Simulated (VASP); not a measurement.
OSZICAR of a VASP run on Fe3Ti2N2:

### OSZICAR
```
       N       E                     dE             d eps       ncg     rms          rms(c)
DAV:   1    -0.124204895801E+03   -0.12420E+03   -0.45685E+00  6526   0.864E+00    0.899E+00
DAV:   2    -0.125223368911E+04   -0.11280E+04   -0.88986E+03  6230   0.335E+02    0.214E+02
DAV:   3    -0.311901013147E+03    0.94033E+03   -0.11425E+03  5010   0.151E+02    0.117E+02
DAV:   4    -0.125134020093E+03    0.18677E+03   -0.28675E+02  4892   0.545E+01    0.581E+01
DAV:   5    -0.118707945183E+03    0.64261E+01   -0.17038E+02  4966   0.517E+01    0.292E+01
DAV:   6    -0.123248527611E+03   -0.45406E+01   -0.62562E+01  5798   0.426E+01    0.182E+01
DAV:   7    -0.123182985004E+03    0.65543E-01   -0.35074E+01  5702   0.272E+01    0.120E+01
DAV:   8    -0.122967101921E+03    0.21588E+00   -0.89139E+00  5648   0.209E+01    0.112E+01
DAV:   9    -0.122930313410E+03    0.36789E-01   -0.19483E+00  4816   0.961E+00    0.972E+00
DAV:  10    -0.122272162524E+03    0.65815E+00   -0.47592E-01  5108   0.521E+00    0.775E+00
DAV:  11    -0.122198628881E+03    0.73534E-01   -0.26189E-01  5784   0.564E+00    0.646E+00
DAV:  12    -0.122171118968E+03    0.27510E-01   -0.25127E-01  5756   0.452E+00    0.487E+00
DAV:  13    -0.122307670984E+03   -0.13655E+00   -0.28850E-01  5392   0.472E+00    0.436E+00
DAV:  14    -0.122509487925E+03   -0.20182E+00   -0.26354E-01  4860   0.377E+00    0.340E+00
DAV:  15    -0.122688700103E+03   -0.17921E+00   -0.12201E-01  4640   0.206E+00    0.289E+00
DAV:  16    -0.122936841958E+03   -0.24814E+00   -0.24327E-01  4788   0.279E+00    0.215E+00
DAV:  17    -0.123000374465E+03   -0.63533E-01   -0.16605E-01  4970   0.186E+00    0.162E+00
DAV:  18    -0.123014926472E+03   -0.14552E-01   -0.37475E-02  5028   0.120E+00    0.145E+00
DAV:  19    -0.123029577283E+03   -0.14651E-01   -0.11802E-02  5132   0.829E-01    0.142E+00
DAV:  20    -0.123038428270E+03   -0.88510E-02   -0.91106E-03  4780   0.513E-01    0.131E+00
DAV:  21    -0.123049796708E+03   -0.11368E-01   -0.81797E-03  5334   0.741E-01    0.102E+00
DAV:  22    -0.123056199114E+03   -0.64024E-02   -0.43586E-03  5224   0.386E-01    0.872E-01
DAV:  23    -0.123060525141E+03   -0.43260E-02   -0.14182E-03  5024   0.245E-01    0.775E-01
DAV:  24    -0.123063120005E+03   -0.25949E-02   -0.95538E-04  5512   0.202E-01    0.759E-01
DAV:  25    -0.123064630957E+03   -0.15110E-02   -0.19655E-04  5052   0.112E-01    0.717E-01
DAV:  26    -0.123067597236E+03   -0.29663E-02   -0.43551E-04  5256   0.170E-01    0.621E-01
DAV:  27    -0.123070144082E+03   -0.25468E-02   -0.12718E-03  5330   0.226E-01    0.517E-01
DAV:  28    -0.123070709804E+03   -0.56572E-03   -0.88413E-04  5628   0.226E-01    0.450E-01
DAV:  29    -0.123070995987E+03   -0.28618E-03   -0.33146E-04  5452   0.120E-01    0.417E-01
DAV:  30    -0.123071031110E+03   -0.35122E-04   -0.46040E-04  5884   0.162E-01    0.345E-01
DAV:  31    -0.123070988945E+03    0.42165E-04   -0.27551E-04  5330   0.863E-02    0.331E-01
DAV:  32    -0.123070727769E+03    0.26118E-03   -0.16002E-04  5322   0.987E-02    0.291E-01
DAV:  33    -0.123070727826E+03   -0.56653E-07   -0.60062E-05  5240   0.530E-02    0.260E-01
DAV:  34    -0.123070631373E+03    0.96453E-04   -0.31960E-05  5252   0.535E-02    0.226E-01
DAV:  35    -0.123070789572E+03   -0.15820E-03   -0.46230E-05  5258   0.562E-02    0.188E-01
DAV:  36    -0.123070926889E+03   -0.13732E-03   -0.56877E-05  5008   0.623E-02    0.134E-01
DAV:  37    -0.123071149822E+03   -0.22293E-03   -0.10988E-04  5120   0.791E-02    0.776E-02
DAV:  38    -0.123071239740E+03   -0.89918E-04   -0.75451E-05  4942   0.536E-02    0.363E-02
DAV:  39    -0.123071269327E+03   -0.29587E-04   -0.35693E-05  4958   0.264E-02    0.315E-02
DAV:  40    -0.123071269248E+03    0.79510E-07   -0.60251E-06  4312   0.154E-02
   1 F= -.12307127E+03 E0= -.12307251E+03  d E =0.371819E-02  mag=    15.7708
```

### Question
Which electronic solver shows in the log?

### Answer
It is blocked Davidson (ALGO = Normal, or the opening steps of other solvers). The INCAR had ALGO = Normal.

### Question
How was spin treated?

### Answer
Collinear spin (ISPIN = 2): the summary line carries one mag value, 15.77 μB in the cell.

### Question
Can the final energy be trusted as converged?

### Answer
Self-consistency was reached. It stopped with EDIFF = 1E-6, NELM = 100 (PBE GGA, plane waves, VASP's PBE PAW potentials (set 64)).   The moments were started parallel, and other spin orders were not tried in this run.

The cell is not a bulk compound but a slab with vacuum: four layers of rock-salt TiN on six layers of bcc Fe, with the Fe stretched in the plane to fit TiN. Its moment and energy belong to this strained slab.
